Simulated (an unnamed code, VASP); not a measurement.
# Rh (Rh wire along [110], 4 atoms a period): VASP beside the unnamed code

One calculation is typed for both programs; each brings its own data sets. How far apart do they land? Of the first pair: The structure shown is the start of the unnamed-code relaxation below; VASP solves that cell, so the two are compared at the walk's first step.

Program: the unnamed code. Level of theory: plane waves, with VASP 6.6.1 beside it; PBE. Results are calculated unless marked as measured.

## Step 1: Set-up

The cell holds 4 atoms: 4 Rh. Its edges and angles: a = 10.630 Å, b = 9.508 Å, c = 2.708 Å, α = 90.0°, β = 90.0°, γ = 90.0°. Vacuum lies along a and b. The structure's axis is c.

## Step 2: unnamed code: relaxation, PBE

The unnamed code runs on its PAW soft_1 files.

The two programs are compared at the cell with which this relaxation starts, whose forces are those of its first step.

The input, input.yaml:

```yaml
crystal:
  lattice:
    - [10.63, 0.0, 0.0]
    - [0.0, 9.508, 0.0]
    - [0.0, 0.0, 2.7082189719]
  atoms:
    - { symbol: Rh, position: [0.319849483, 0.500011515, 0.0] }
    - { symbol: Rh, position: [0.680150517, 0.500011515, 0.0] }
    - { symbol: Rh, position: [0.5, 0.357593605, 0.5] }
    - { symbol: Rh, position: [0.5, 0.642429425, 0.5] }
kpoints:
  mp_grid: { grid: [1, 1, 30] }
scf:
  occupations: { method: fermi_dirac, width: 0.05 }
hamiltonian:
  xc: pbe
  pseudopotentials: { kind: paw, paw: { folder: soft_1 } }
relax:
  cell: { fix: [a, b, alpha, beta, gamma] }
  max_steps: 45
  f_tol: 0.03
```

The run is started by

```sh
> dft run input.yaml --threads 4 --pin off --max-ram 16384MiB --backend cpu --events-out ev --progress --plain --runs-dir out
```

Numbers of over 12 decimals in the logs are rounded to 6 here.

Output:

```text
Engine: dft, x86_64-unknown-linux-gnu
Pseudopotentials: kind: paw
Pseudopotential: Rh, paw, valence charge 17, recommended cutoff 420 eV (normal), soft_1/Rh.paw
Functional definition: PBE
  parameter kappa = 0.804
  parameter beta = 0.066725
  exchange = pbe_x(kappa = kappa, mu = beta*pi^2/3)
  correlation = pbe_c(beta = beta)
Crystal: 4 atoms, lattice volume = 273.720 Å³
Basis set: ecut = 420 eV, 5381 PW (Γ), exchange–correlation on 144×128×40 points (8 copies of the dense FFT grid, shifted against one another)
Bands: 41, of which v1, the nominal top of the filled ones, is band 34 counted from 1 (33 counted from 0)
Symmetry: 8 space group operations
Space group: Pmmm (ITA 47), of the structure as read, at distance tolerance 6.5e-5 Å
k-points: 16 of 30
Non-local potential: Rh, projectors of the file, l = 0: 3, l = 1: 2, l = 2: 2, l = 3: 1
PAW form: soft (Blöchl's): semilocal exchange-correlation on the pseudo side does not see the compensation charge
PAW one-centre angular grid: Rh, 590 points (default); XC on 64 Gauss nodes
Initial density: superposition of atomic densities (neutral atoms: chi_scale 0, normalization atom)
Initial wavefunctions: pseudopotential atomic-orbital guess
Functional: x = pbe(κ = 0.804, μ = 0.219515), c = pbe(β = 0.066725)
SCF iter   1: F=—  HF=-25606.288434 eV  |F-HF|=—  |Δ(HF+E_count)|=         —  Δρ=3.60e-2  dr2=5.95e0  ethr=3.10e-3  ⟨swp⟩=7.0  Hψ=2646  notcnv=0
preconditioner: auto → LDOS  [metal: Δε(μ)=0.004 eV  Ē_g=4.017 eV  σ=0.050 eV  W_gap=0.02  n_scr=36 (ndim 8)  ℏωp=13.5 eV  f_vac=0.626  D(μ)=18.03/eV (n_scr^D=194)  β→1.0]
SCF iter   2: F=—  HF=-25607.131284 eV  |F-HF|=—  |Δ(HF+E_count)|=   8.43e-1  Δρ=4.12e-2  dr2=9.95e0  ethr=3.10e-3  ⟨swp⟩=3.8  Hψ=1910  notcnv=0  defer=3
SCF iter   3: F=—  HF=-25604.724146 eV  |F-HF|=—  |Δ(HF+E_count)|=    2.41e0  Δρ=9.39e-3  dr2=3.32e-1  ethr=3.10e-3  ⟨swp⟩=3.4  Hψ=1726  notcnv=0  defer=4
SCF iter   4: F=—  HF=-25604.684102 eV  |F-HF|=—  |Δ(HF+E_count)|=   4.00e-2  Δρ=2.32e-3  dr2=1.38e-2  ethr=4.88e-4  ⟨swp⟩=2.4  Hψ=1151  notcnv=0  defer=4
SCF iter   5: F=—  HF=-25604.684584 eV  |F-HF|=—  |Δ(HF+E_count)|=   4.82e-4  Δρ=8.42e-4  dr2=2.37e-3  ethr=2.03e-5  ⟨swp⟩=2.3  Hψ=1333  notcnv=0  defer=3
SCF iter   6: F=—  HF=-25604.684789 eV  |F-HF|=—  |Δ(HF+E_count)|=   2.06e-4  Δρ=2.86e-4  dr2=3.92e-4  ethr=3.48e-6  ⟨swp⟩=2.0  Hψ=976  notcnv=0  defer=3
SCF iter   7: F=—  HF=-25604.684802 eV  |F-HF|=—  |Δ(HF+E_count)|=   1.28e-5  Δρ=1.11e-4  dr2=3.78e-5  ethr=5.77e-7  ⟨swp⟩=2.2  Hψ=805  notcnv=0  defer=3
SCF iter   8: F=—  HF=-25604.684866 eV  |F-HF|=—  |Δ(HF+E_count)|=   6.33e-5  Δρ=7.45e-5  dr2=2.86e-5  ethr=5.55e-8  ⟨swp⟩=2.1  Hψ=791  notcnv=0  defer=3
SCF iter   9: F=—  HF=-25604.684865 eV  |F-HF|=—  |Δ(HF+E_count)|=   3.45e-7  Δρ=3.96e-5  dr2=7.59e-6  ethr=4.20e-8  ⟨swp⟩=1.0  Hψ=653  notcnv=0  defer=3
SCF iter  10: F=—  HF=-25604.684865 eV  |F-HF|=—  |Δ(HF+E_count)|=   2.35e-7  Δρ=1.73e-5  dr2=1.66e-6  ethr=1.12e-8  ⟨swp⟩=1.2  Hψ=658  notcnv=0  defer=3
SCF iter  11: F=—  HF=-25604.684865 eV  |F-HF|=—  |Δ(HF+E_count)|=   6.85e-8  Δρ=5.55e-6  dr2=1.45e-7  ethr=2.45e-9  ⟨swp⟩=1.7  Hψ=701  notcnv=0  defer=3
SCF iter  12: F=-25604.684865 eV  HF=-25604.684865 eV  |F-HF|=9.31e-10  |Δ(HF+E_count)|=   3.17e-9  Δρ=1.07e-6  dr2=3.79e-9  ethr=1.47e-10  ⟨swp⟩=4.6  Hψ=2155  notcnv=0
SCF 1 converged in 12 iterations: F = -25604.684865 eV  dr2 = 3.79e-9
  greatest PAW one-centre occupation: 1.000 electrons in one spin orbital (limit 2), on the Rh atom at site 3 (counted from 0), in its partial waves of l = 0
relax step   1: F+E_penalty+E_count = -25604.68486486 eV  Δ(F+E_penalty+E_count) = +0.000e0 eV  max|allowed force component| = 1.826e0 eV/Å  Δτ_max = 0.0000 Å  P = -3.977 GPa  Ω = 273.720 Å³  fix = [a, b, alpha, beta, gamma]  reactions: a -3.268, b -2.908 GPa  (12 SCF iters, dr2 threshold 1.00e-7 eV, accepted)
[...]
relax step   3: F+E_penalty+E_count = -25605.21054137 eV  Δ(F+E_penalty+E_count) = -3.145e-1 eV  max|allowed force component| = 5.937e-1 eV/Å  Δτ_max = 0.1161 Å  P = -0.916 GPa  Ω = 262.222 Å³  energy of the carried Pulay correction = +1.337e-3 eV  fix = [a, b, alpha, beta, gamma]  reactions: a -0.540, b -0.923 GPa  (9 SCF iters, dr2 threshold 4.00e-7 eV, accepted)
[...]
relax step   4: F+E_penalty+E_count = -25605.24432813 eV  Δ(F+E_penalty+E_count) = -3.379e-2 eV  max|allowed force component| = 8.344e-2 eV/Å  Δτ_max = 0.0349 Å  P = +0.043 GPa  Ω = 259.289 Å³  energy of the carried Pulay correction = +1.687e-3 eV  fix = [a, b, alpha, beta, gamma]  reactions: a +0.129, b -0.121 GPa  (8 SCF iters, dr2 threshold 4.00e-7 eV, accepted)
[...]
relax step   5: F+E_penalty+E_count = -25605.24572567 eV  Δ(F+E_penalty+E_count) = -1.398e-3 eV  max|allowed force component| = 1.933e-2 eV/Å  Δτ_max = 0.0129 Å  P = -0.013 GPa  Ω = 259.419 Å³  energy of the carried Pulay correction = +1.672e-3 eV  fix = [a, b, alpha, beta, gamma]  reactions: a -0.049, b +0.016 GPa  (7 SCF iters, dr2 threshold 4.00e-7 eV, accepted)
[...]
relax step   6: F+E_penalty+E_count = -25605.24332872 eV  Δ(F+E_penalty+E_count) = +2.397e-3 eV  max|allowed force component| = 1.840e-2 eV/Å  Δτ_max = 0.0000 Å  P = -0.005 GPa  Ω = 259.419 Å³  fix = [a, b, alpha, beta, gamma]  reactions: a -0.041, b +0.021 GPa  stress off target by 6.77e-3 GPa on what of the cell is left free  SCF on the basis re-selected at this cell (its energy is not comparable with the rows above)  (8 SCF iters)
basis re-selected at this cell: Δ(F+E_penalty+E_count) = +2.397e-3 eV, ΔP = +0.009 GPa vs the last step (what re-selecting the basis moved, of the pressure what is left beyond the Pulay correction that the steps carried, after the strain that the cell walked since its last selection, with what the two solves' SCF thresholds leave and, on support functions, any second-order correction that the steps lacked; it is no measure of the basis error at this ecutwfc). The dense FFT grid was sized anew with the basis: this SCF ran on 72×64×18 points, the steps before it on 72×64×20, so part of this shift can come from that change (see relax.cell in the input reference). [rest of the remark cut]
SCF converged after 8 iterations
Free energy (F): -25605.243329 eV
Harris-Foulkes:  -25605.243329 eV  (|F-HF|=0.00e0)
Internal energy: -25605.151982 eV  (E = F + TS)
E sigma→0 (E₀):  -25605.197656 eV
Entropy (-TS):   -0.091346 eV (-22.837 meV/atom)
Fermi energy:    1.165745 eV
--- Per-component energies (eV) ---
  E_band       = -1747.225485
  E_kinetic    = 2145.158796
  E_local      = -30865.613100  (includes V_loc(G=0)·N_el)
  E_nonlocal   = 1203.617368
  E_hartree    = 13966.426442
  E_xc         = -799.108658
  E_vxc        = -1001.510634  (∫ρ·V_xc dr)
  E_paw        = -14417.387842  (= ΣΔE_a)
  E_vpaw       = -1161.731458  (= ΣTr[D̂ρ^β])
  E_aug_tail   = 0.000248  (compensation charges beyond the density's cutoff)
  E_ewald      = 3161.754763
  E_smearing   = -0.091346  (= −TS)
  E_closure    = 0.000000  (closes the sum)
  Σ components = -25605.243329   (vs F -25605.243329, Δ=0.00e0)
--- Forces (eV/Å), atoms counted from 1 ---
  atom   1  Rh     0.01840396     0.00000000     0.00000000
  atom   2  Rh    -0.01840396    -0.00000000    -0.00000000
  atom   3  Rh    -0.00000000    -0.00637162    -0.00000000
  atom   4  Rh     0.00000000     0.00637162     0.00000000
  max |Σ_I F_I| component: 3.47e-18 eV/Å
--- Stress (GPa, compression-positive) ---
       -0.041174      -0.000000      -0.000000
       -0.000000       0.020723       0.000000
       -0.000000       0.000000       0.006767
  P = ⅓ Tr σ = -0.0046 GPa (-0.046 kbar)
--- Relaxed structure (5 steps of the walk, 5 accepted, 1 SCFs on fresh bases) ---
  F+E_penalty+E_count = -25605.24332872 eV   max|allowed force component| = 1.840e-2 eV/Å   (the final SCF, on the basis selected at the relaxed cell)
  cell:  # Å, volume = 259.4194 Å³
    - [10.63, 0, 0]
    - [0, 9.508, 0]
    - [0, 0, 2.566729]
  atoms:
    - { symbol: Rh, position: [0.320006, 0.500011515, 0.0] }
    - { symbol: Rh, position: [0.679994, 0.500011515, 0.0] }
    - { symbol: Rh, position: [0.5, 0.371012, 0.5] }
    - { symbol: Rh, position: [0.5, 0.629011, 0.5] }
```

It took 16 s on 4 threads of Intel Xeon Platinum 8259CL at 2.50GHz (Skylake/Cascade Lake), shared host; peak memory 0.71 GiB.

## Step 3: VASP: single point, PBE, start cell, pair 1

The same cell, functional, mesh and smearing now go to VASP, with its own data sets.

Lines of VASP's logs that name or quote its potential files are left out.

The input, INCAR:

```
SYSTEM = Rh
PREC = Accurate
ENCUT = 400
EDIFF = 1E-06
NELM = 120
ISMEAR = -1
SIGMA = 0.05
LREAL = .FALSE.
ALGO = Normal
GGA = PE
NBANDS = 37
LASPH = .TRUE.
LORBIT = 11
LWAVE = .FALSE.
LCHARG = .FALSE.
ISIF = 2
GGA_COMPAT = .FALSE.
```

The input, POSCAR:

```
Rh
1.0
   10.6300000000      0.0000000000      0.0000000000
    0.0000000000      9.5080000000      0.0000000000
    0.0000000000      0.0000000000      2.7082190000
Rh
4
Direct
    0.3198494826      0.5000114640      0.0000000000
    0.6801505174      0.5000114640      0.0000000000
    0.5000000000      0.3575935528      0.5000000000
    0.5000000000      0.6424293752      0.5000000000
```

The input, KPOINTS:

```
Automatic mesh
0
Gamma
1 1 30
0 0 0
```

PAW data sets: Rh_pv (PBE family, release 64).

The run is started by

```sh
> mpirun -np 1 vasp_std
```

Output:

```text
[banner, memory and clock lines left out]
running    1 mpi-ranks, on    1 nodes
 distrk:  each k-point on    1 cores,    1 groups
 distr:  one band on    1 cores,    1 groups

 POSCAR found type information on POSCAR Rh
 POSCAR found :  1 types and       4 ions
 LDA part: xc-table for (Slater+PW92), standard interpolation
 POSCAR, INCAR and KPOINTS ok, starting setup
 FFT: planning ... GRIDC
 FFT: planning ... GRID_SOFT
 FFT: planning ... GRID
 WAVECAR not read
 entering main loop
       N       E                     dE             d eps       ncg     rms          rms(c)
DAV:   1     0.390767465282E+03    0.39077E+03   -0.32817E+04  1632   0.115E+03
DAV:   2    -0.836540732254E+01   -0.39913E+03   -0.38916E+03  1409   0.338E+02
DAV:   3    -0.231920047410E+02   -0.14827E+02   -0.13652E+02  1377   0.598E+01
DAV:   4    -0.236044414683E+02   -0.41244E+00   -0.40314E+00  1392   0.901E+00
DAV:   5    -0.236150806736E+02   -0.10639E-01   -0.10587E-01  1480   0.137E+00    0.111E+01
DAV:   6    -0.221810516918E+02    0.14340E+01   -0.46607E+00  1219   0.145E+01    0.466E+00
DAV:   7    -0.228097981519E+02   -0.62875E+00   -0.46235E+00  1289   0.134E+01    0.886E+00
DAV:   8    -0.220355396169E+02    0.77426E+00   -0.33582E+00  1379   0.114E+01    0.191E+00
DAV:   9    -0.220094653744E+02    0.26074E-01   -0.10996E-01  1256   0.244E+00    0.550E-01
DAV:  10    -0.220018311732E+02    0.76342E-02   -0.89261E-03  1280   0.580E-01    0.228E-01
DAV:  11    -0.219997260937E+02    0.21051E-02   -0.18794E-03  1312   0.204E-01    0.137E-01
DAV:  12    -0.220001179651E+02   -0.39187E-03   -0.15638E-03  1260   0.216E-01    0.654E-02
DAV:  13    -0.220015263328E+02   -0.14084E-02   -0.96205E-04  1229   0.158E-01    0.583E-02
DAV:  14    -0.220024202674E+02   -0.89393E-03   -0.12968E-04  1376   0.683E-02    0.188E-02
DAV:  15    -0.220028580706E+02   -0.43780E-03   -0.38918E-05  1085   0.281E-02    0.136E-02
DAV:  16    -0.220030207161E+02   -0.16265E-03   -0.12870E-05  1151   0.188E-02    0.899E-03
DAV:  17    -0.220030946073E+02   -0.73891E-04   -0.12325E-05   981   0.133E-02    0.371E-03
DAV:  18    -0.220030976636E+02   -0.30563E-05   -0.10450E-06   895   0.449E-03    0.163E-03
DAV:  19    -0.220030982448E+02   -0.58124E-06   -0.35281E-07   752   0.278E-03
   1 F= -.22003098E+02 E0= -.21933778E+02  d E =-.138640E+00
```

[end of part 1 of 2]

[Lines on the potential files, build, host, timing and source positions are cut from VASP's logs without a mark.]

[Logs are printed without paths, hosts, clocks, repeated set-up lines and the standing remarks that a program may print on its own settings, such as how far it seeks lower states.]

[Hosts, paths, dates, database ids (printed as entryN), source tags and the programs' standing remarks are cut or masked in the printed files.]

[VASP runs that did not converge can be left out without a line of their own.]
